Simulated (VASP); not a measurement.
Calculation: PBE GGA, VASP's PBE PAW potentials (set 64) (plane waves; VASP).

VASP ran on this input.

File KPOINTS:
```
Automatic mesh
0
G
 6 6 6
```

INCAR:
```
ALGO = Normal
EDIFF = 1E-6
ENCUT = 400
GGA = PE
ISMEAR = 0
LASPH = .TRUE.
LCHARG = .TRUE.
LMAXMIX = 6
LREAL = .FALSE.
LWAVE = .FALSE.
NELM = 100
PREC = Accurate
SIGMA = 0.05
SYSTEM = RbAu
```

**POSCAR**
```
RbAu
1
    4.1951010198     0.0000000000     0.0000000000
    0.0000000000     4.1951010198     0.0000000000
    0.0000000000     0.0000000000     4.1951010198
Rb Au
1 1
Direct
  0.5000000000   0.5000000000   0.5000000000
  0.0000000000   0.0000000000   0.0000000000
```

POTCAR, in this order: Rb_sv Au (PBE.64 set). Program: vasp_std.

Output of the run:

OSZICAR:
```
       N       E                     dE             d eps       ncg     rms          rms(c)
DAV:   1     0.894477709541E+02    0.89448E+02   -0.80787E+03   584   0.990E+02
DAV:   2    -0.410905801356E+00   -0.89859E+02   -0.85906E+02   740   0.212E+02
DAV:   3    -0.471384174181E+01   -0.43029E+01   -0.42918E+01   838   0.438E+01
DAV:   4    -0.477206087675E+01   -0.58219E-01   -0.58212E-01   722   0.391E+00
DAV:   5    -0.477312267926E+01   -0.10618E-02   -0.10618E-02   752   0.469E-01    0.348E+00
DAV:   6    -0.471984688034E+01    0.53276E-01   -0.13990E-01   584   0.301E+00    0.176E+00
DAV:   7    -0.470584806120E+01    0.13999E-01   -0.23188E-02   660   0.120E+00    0.719E-01
DAV:   8    -0.470545109998E+01    0.39696E-03   -0.97699E-03   626   0.747E-01    0.155E-01
DAV:   9    -0.470583075138E+01   -0.37965E-03   -0.91029E-04   660   0.221E-01    0.196E-02
DAV:  10    -0.470584947818E+01   -0.18727E-04   -0.22645E-05   690   0.319E-02    0.966E-03
DAV:  11    -0.470585623038E+01   -0.67522E-05   -0.10840E-05   596   0.242E-02    0.187E-03
DAV:  12    -0.470585646897E+01   -0.23859E-06   -0.29990E-07   520   0.375E-03
   1 F= -.47058565E+01 E0= -.47058565E+01  d E =-.220773E-10
```

**OUTCAR**
```
------------------------ aborting loop because EDIFF is reached ----------------------------------------
  FORCE on cell =-STRESS in cart. coord.  units (eV):
  Direction    XX          YY          ZZ          XY          YZ          ZX
  --------------------------------------------------------------------------------------
  Total        0.0103717      0.0103717      0.0103717     -0.0000000     -0.0000000      0.0000000
  in kB        0.2250786      0.2250786      0.2250786     -0.0000000     -0.0000000      0.0000000
  external PRESSURE =       0.2250786 kB  Pullay stress =       0.0000000 kB
  volume of cell :       73.83
      direct lattice vectors                 reciprocal lattice vectors
     4.195101020  0.000000000  0.000000000     0.238373282  0.000000000  0.000000000
     0.000000000  4.195101020  0.000000000     0.000000000  0.238373282  0.000000000
     0.000000000  0.000000000  4.195101020     0.000000000  0.000000000  0.238373282
 POSITION                                       TOTAL-FORCE (eV/Angst)
 -----------------------------------------------------------------------------------
      2.09755      2.09755      2.09755         0.000000      0.000000      0.000000
      0.00000      0.00000      0.00000         0.000000      0.000000      0.000000
 -----------------------------------------------------------------------------------
    total drift:                                0.000000      0.000000      0.000000
  FREE ENERGIE OF THE ION-ELECTRON SYSTEM (eV)
  ---------------------------------------------------
  free  energy   TOTEN  =        -4.7058564690 eV

  energy  without entropy=       -4.7058564690  energy(sigma->0) =       -4.70585647
```
(Selected blocks of OUTCAR.)

The structure comes from a computed database's RbAu entry (Pm-3m); how it stands against other phases isn't given here. It was relaxed first, which changed the volume by +7 %.
